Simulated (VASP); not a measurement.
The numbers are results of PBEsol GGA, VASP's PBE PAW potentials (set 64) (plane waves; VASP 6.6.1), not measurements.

Input for VASP

File POSCAR:
```
SrSe
1.0
  0.0000000000   3.1200000000   3.1200000000
  3.1200000000   0.0000000000   3.1200000000
  3.1200000000   3.1200000000   0.0000000000
Sr Se
1 1
direct
  0.0000000000   0.0000000000   0.0000000000
  0.5000000000   0.5000000000   0.5000000000
```

**INCAR**
```
ALGO  =  Normal
EDIFF  =  1E-6
EDIFFG  =  -0.01
ENCUT  =  520
GGA  =  PS
IBRION  =  2
ISIF  =  3
ISMEAR  =  0
LASPH  =  .TRUE.
LCHARG  =  .FALSE.
LMAXMIX  =  4
LREAL  =  .FALSE.
LWAVE  =  .FALSE.
NELM  =  100
NSW  =  60
PREC  =  Accurate
SIGMA  =  0.05
SYSTEM  =  SrSe
```

KPOINTS:
```
Automatic mesh
0
Gamma
7 7 7
0 0 0
```

POTCAR, in this order: Sr_sv Se (PBE.64 set). Program: vasp_std.

Output of the run:

File OSZICAR:
```
       N       E                     dE             d eps       ncg     rms          rms(c)
DAV:   1     0.781334948143E+02    0.78133E+02   -0.75486E+03   480   0.121E+03
DAV:   2    -0.529932471043E+01   -0.83433E+02   -0.78332E+02   604   0.216E+02
DAV:   3    -0.989806534402E+01   -0.45987E+01   -0.45649E+01   692   0.479E+01
DAV:   4    -0.100711742234E+02   -0.17311E+00   -0.17298E+00   700   0.768E+00
DAV:   5    -0.100726194346E+02   -0.14452E-02   -0.14451E-02   648   0.795E-01    0.166E+01
DAV:   6    -0.984454964858E+01    0.22807E+00   -0.43714E-01   564   0.356E+00    0.105E+01
DAV:   7    -0.983629119072E+01    0.82585E-02   -0.29532E-01   704   0.348E+00    0.174E+00
DAV:   8    -0.983078896905E+01    0.55022E-02   -0.43450E-02   580   0.109E+00    0.367E-01
DAV:   9    -0.983093565522E+01   -0.14669E-03   -0.13723E-03   584   0.274E-01    0.130E-01
DAV:  10    -0.983107859695E+01   -0.14294E-03   -0.11265E-04   600   0.844E-02    0.143E-02
DAV:  11    -0.983108710385E+01   -0.85069E-05   -0.13059E-05   712   0.222E-02    0.155E-02
DAV:  12    -0.983108809573E+01   -0.99188E-06   -0.18338E-06   512   0.970E-03
   1 F= -.98310881E+01 E0= -.98310881E+01  d E =-.983109E+01
       N       E                     dE             d eps       ncg     rms          rms(c)
DAV:   1    -0.986493488845E+01   -0.33848E-01   -0.75922E-01   564   0.689E+00    0.135E+00
DAV:   2    -0.984074250697E+01    0.24192E-01   -0.58833E-02   604   0.203E+00    0.615E-01
DAV:   3    -0.983258663959E+01    0.81559E-02   -0.22136E-02   776   0.101E+00    0.489E-01
DAV:   4    -0.983300998191E+01   -0.42334E-03   -0.10233E-03   912   0.209E-01    0.260E-01
DAV:   5    -0.983329085172E+01   -0.28087E-03   -0.14389E-03   796   0.214E-01    0.300E-02
DAV:   6    -0.983327991940E+01    0.10932E-04   -0.31158E-05   708   0.435E-02    0.196E-02
DAV:   7    -0.983327903464E+01    0.88476E-06   -0.42411E-06   576   0.986E-03
   2 F= -.98332790E+01 E0= -.98332790E+01  d E =-.219094E-02
       N       E                     dE             d eps       ncg     rms          rms(c)
DAV:   1    -0.983431464870E+01   -0.10347E-02   -0.22330E-02   564   0.119E+00    0.241E-01
DAV:   2    -0.983360996211E+01    0.70469E-03   -0.17870E-03   604   0.348E-01    0.112E-01
DAV:   3    -0.983336870715E+01    0.24125E-03   -0.55719E-04   796   0.161E-01    0.945E-02
DAV:   4    -0.983337220346E+01   -0.34963E-05   -0.49089E-05   904   0.435E-02    0.516E-02
DAV:   5    -0.983337592830E+01   -0.37248E-05   -0.47692E-05   808   0.390E-02    0.827E-03
DAV:   6    -0.983337565268E+01    0.27562E-06   -0.83347E-07   352   0.779E-03
   3 F= -.98333757E+01 E0= -.98333757E+01  d E =-.228756E-02
```

**OUTCAR**
```
------------------------ aborting loop because EDIFF is reached ----------------------------------------
  FORCE on cell =-STRESS in cart. coord.  units (eV):
  Direction    XX          YY          ZZ          XY          YZ          ZX
  --------------------------------------------------------------------------------------
  Total       -0.0026260     -0.0026260     -0.0026260      0.0000000      0.0000000      0.0000000
  in kB       -0.0704160     -0.0704160     -0.0704160      0.0000000      0.0000000      0.0000000
  external PRESSURE =      -0.0704160 kB  Pullay stress =       0.0000000 kB
  volume of cell :       59.75
      direct lattice vectors                 reciprocal lattice vectors
     0.000000000  3.102907518  3.102907518    -0.161139189  0.161139189  0.161139189
     3.102907518  0.000000000  3.102907518     0.161139189 -0.161139189  0.161139189
     3.102907518  3.102907518  0.000000000     0.161139189  0.161139189 -0.161139189
 POSITION                                       TOTAL-FORCE (eV/Angst)
 -----------------------------------------------------------------------------------
      0.00000      0.00000      0.00000         0.000000      0.000000      0.000000
      3.10291      3.10291      3.10291        -0.000000     -0.000000     -0.000000
 -----------------------------------------------------------------------------------
    total drift:                                0.000000      0.000000      0.000000
  FREE ENERGIE OF THE ION-ELECTRON SYSTEM (eV)
  ---------------------------------------------------
  free  energy   TOTEN  =        -9.8333756527 eV

  energy  without entropy=       -9.8333756527  energy(sigma->0) =       -9.83337565

 reached required accuracy - stopping structural energy minimisation
```
(Selected blocks of OUTCAR.)

**CONTCAR**
```
SrSe
   1.00000000000000
     0.0000000000000000    3.1029075184216617    3.1029075184216617
     3.1029075184216617    0.0000000000000000    3.1029075184216617
     3.1029075184216617    3.1029075184216617    0.0000000000000000
  Sr              Se
     1     1
Direct
     0.0000000000000000    0.0000000000000000    0.0000000000000000
     0.5000000000000000    0.5000000000000000    0.5000000000000000
```

### OUTCAR
```
 val. band max:        1.6284979931   @ k =   0.0000   0.0000   0.0000

 cond. band min:       3.7174862356   @ k =   0.4286   0.4286   0.0000


 Fermi energy:         1.8488808431

 k-point     1 :       0.0000    0.0000    0.0000
  band No.  band energies     occupation
      1     -32.1723      2.00000
      2     -14.1728      2.00000
      3     -14.1728      2.00000
      4     -14.1728      2.00000
      5      -9.7332      2.00000
      6       1.6285      2.00000
      7       1.6285      2.00000
      8       1.6285      2.00000
      9       4.5307      0.00000
     10       5.5414      0.00000
     11       5.5414      0.00000
     12       5.5414      0.00000

 k-point     2 :       0.1429    0.0000    0.0000
  band No.  band energies     occupation
      1     -32.1699      2.00000
      2     -14.2384      2.00000
      3     -14.1758      2.00000
      4     -14.1758      2.00000
      5      -9.5985      2.00000
      6       0.8116      2.00000
      7       1.3398      2.00000
      8       1.3398      2.00000
      9       5.1724      0.00000
     10       5.8553      0.00000
     11       5.8553      0.00000
     12       5.8990      0.00000

 k-point     3 :       0.2857    0.0000    0.0000
  band No.  band energies     occupation
      1     -32.1645      2.00000
      2     -14.3762      2.00000
      3     -14.1825      2.00000
      4     -14.1825      2.00000
      5      -9.2948      2.00000
      6      -0.3589      2.00000
      7       0.8329      2.00000
      8       0.8329      2.00000
      9       5.5009      0.00000
     10       6.6766      0.00000
     11       6.6766      0.00000
     12       7.4059      0.00000

 k-point     4 :       0.4286    0.0000    0.0000
  band No.  band energies     occupation
      1     -32.1602      2.00000
      2     -14.4786      2.00000
      3     -14.1878      2.00000
      4     -14.1878      2.00000
      5      -9.0465      2.00000
      6      -1.0703      2.00000
...
```

The compound is SrSe in the rock salt structure. This run relaxes it. Symmetry was kept, so distortions that lower it aren't found.
